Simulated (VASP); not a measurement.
Input for VASP

File KPOINTS:
```
Automatic mesh
0
Gamma
8 8 8
0 0 0
```

POSCAR:
```
Ba
1
   -2.5602000000     2.5602000000     2.5602000000
    2.5602000000    -2.5602000000     2.5602000000
    2.5602000000     2.5602000000    -2.5602000000
Ba
1
Direct
  0.0000000000   0.0000000000   0.0000000000
```

**INCAR**
```
SYSTEM = Ba
PREC = Accurate
ENCUT = 400
EDIFF = 1E-6
NELM = 100
ALGO = Normal
LREAL = .FALSE.
LASPH = .TRUE.
ISMEAR = -1
SIGMA = 0.8
GGA = PE
LMAXMIX = 4
LWAVE = .FALSE.
LCHARG = .FALSE.
ISIF = 2
```

POTCAR, in this order: Ba_sv (PBE.64 set). Program: vasp_std.

What VASP printed:

File standard output:
```
 POSCAR found type information on POSCAR Ba
 POSCAR found :  1 types and       1 ions
 Reading from existing POTCAR
 Reading from existing POTCAR
 LDA part: xc-table for (Slater+PW92), standard interpolation
 POSCAR, INCAR and KPOINTS ok, starting setup
 WAVECAR not read
 entering main loop
       N       E                     dE             d eps       ncg     rms          rms(c)
DAV:   1     0.523049107075E+02    0.52305E+02   -0.37009E+03   522   0.736E+02
DAV:   2    -0.117002018787E+01   -0.53475E+02   -0.52219E+02   627   0.139E+02
DAV:   3    -0.344016010025E+01   -0.22701E+01   -0.22331E+01   640   0.335E+01
DAV:   4    -0.349793453231E+01   -0.57774E-01   -0.57194E-01   846   0.464E+00
DAV:   5    -0.349928921090E+01   -0.13547E-02   -0.13103E-02   726   0.343E-01    0.186E+00
DAV:   6    -0.349233220222E+01    0.69570E-02   -0.12702E-02   736   0.896E-01    0.114E+00
DAV:   7    -0.349069212819E+01    0.16401E-02   -0.19315E-02   643   0.148E+00    0.766E-02
DAV:   8    -0.349068308788E+01    0.90403E-05   -0.13754E-03   661   0.245E-01    0.201E-02
DAV:   9    -0.349072629563E+01   -0.43208E-04   -0.30473E-04   819   0.320E-02    0.853E-03
DAV:  10    -0.349075560071E+01   -0.29305E-04   -0.22351E-04   642   0.332E-02    0.375E-03
DAV:  11    -0.349077274236E+01   -0.17142E-04   -0.17492E-04   399   0.629E-03    0.945E-04
DAV:  12    -0.349078689782E+01   -0.14155E-04   -0.14361E-04   402   0.272E-03    0.716E-04
DAV:  13    -0.349079911504E+01   -0.12217E-04   -0.12080E-04   316   0.193E-03    0.217E-04
DAV:  14    -0.349080879762E+01   -0.96826E-05   -0.96036E-05   331   0.874E-04    0.233E-04
DAV:  15    -0.349081651484E+01   -0.77172E-05   -0.76933E-05   296   0.758E-04    0.361E-04
DAV:  16    -0.349082247532E+01   -0.59605E-05   -0.59344E-05   279   0.547E-04    0.302E-04
DAV:  17    -0.349082705526E+01   -0.45799E-05   -0.45815E-05   278   0.509E-04    0.370E-04
DAV:  18    -0.349083051549E+01   -0.34602E-05   -0.34551E-05   275   0.319E-04    0.362E-04
DAV:  19    -0.349083312466E+01   -0.26092E-05   -0.26058E-05   273   0.362E-04    0.365E-04
DAV:  20    -0.349083506544E+01   -0.19408E-05   -0.19376E-05   273   0.339E-04    0.262E-04
DAV:  21    -0.349083650776E+01   -0.14423E-05   -0.14415E-05   269   0.291E-04    0.265E-04
DAV:  22    -0.349083757075E+01   -0.10630E-05   -0.10628E-05   267   0.227E-04    0.339E-04
DAV:  23    -0.349083835638E+01   -0.78562E-06   -0.78491E-06   267   0.218E-04

 -----------------------------------------------------------------------------
|                                                                             |
|           W    W    AA    RRRRR   N    N  II  N    N   GGGG   !!!           |
|           W    W   A  A   R    R  NN   N  II  NN   N  G    G  !!!           |
|           W    W  A    A  R    R  N N  N  II  N N  N  G       !!!           |
|           W WW W  AAAAAA  RRRRR   N  N N  II  N  N N  G  GGG   !            |
|           WW  WW  A    A  R   R   N   NN  II  N   NN  G    G                |
|           W    W  A    A  R    R  N    N  II  N    N   GGGG   !!!           |
|                                                                             |
|     Your highest band is occupied at some k-points! Unless you are          |
|     performing a calculation for an insulator or semiconductor, without     |
|     unoccupied bands, you have included TOO FEW BANDS!! Please increase     |
|     the parameter NBANDS in file INCAR to ensure that the highest band      |
|     is unoccupied at all k-points. It is always recommended to include      |
|     a few unoccupied bands to accelerate the convergence of                 |
|     molecular-dynamics runs (even for insulators or semiconductors),        |
|     since the presence of unoccupied bands improves wavefunction            |
|     prediction and helps to suppress 'band-crossings'.                      |
|                                                                             |
 -----------------------------------------------------------------------------

   1 F= -.34908384E+01 E0= -.21340007E+01  d E =-.271368E+01
```

File OUTCAR:
```
------------------------ aborting loop because EDIFF is reached ----------------------------------------
  FORCE on cell =-STRESS in cart. coord.  units (eV):
  Direction    XX          YY          ZZ          XY          YZ          ZX
  --------------------------------------------------------------------------------------
  Total        0.2965051      0.2965051      0.2965051     -0.0000000     -0.0000000      0.0000000
  in kB        7.0771941      7.0771941      7.0771941     -0.0000000     -0.0000000      0.0000000
  external PRESSURE =       7.0771941 kB  Pullay stress =       0.0000000 kB
  volume of cell :       67.12
      direct lattice vectors                 reciprocal lattice vectors
    -2.560200000  2.560200000  2.560200000     0.000000000  0.195297242  0.195297242
     2.560200000 -2.560200000  2.560200000     0.195297242  0.000000000  0.195297242
     2.560200000  2.560200000 -2.560200000     0.195297242  0.195297242  0.000000000
 POSITION                                       TOTAL-FORCE (eV/Angst)
 -----------------------------------------------------------------------------------
      0.00000      0.00000      0.00000         0.000000     -0.000000      0.000000
 -----------------------------------------------------------------------------------
    total drift:                               -0.000000     -0.000000      0.000000
  FREE ENERGIE OF THE ION-ELECTRON SYSTEM (eV)
  ---------------------------------------------------
  free  energy   TOTEN  =        -3.4908383564 eV

  energy  without entropy=       -0.7771630668  energy(sigma->0) =       -2.13400071
```
(Selected blocks of OUTCAR.)

Read the log: what went wrong, and how is it fixed?

The cause: SIGMA is far too large. The run ends without an error. Against the sound run, the energy per atom (σ→0) falls by 0.228 eV/atom; the pressure rises by 1.23 GPa. To mend it, set ISMEAR = 1, set SIGMA = 0.1.

The mended run (PBE GGA, plane waves, VASP's PBE PAW potentials (set 64)) converges, and its OSZICAR ends with
```
   1 F= -.19057976E+01 E0= -.19059942E+01  d E =0.589734E-03
```

The compound is Ba in the bcc structure. The cell was not relaxed at this level. The warning about the highest band came from the large smearing, which partly fills high bands; the mended run, with as many bands, gives no such warning.
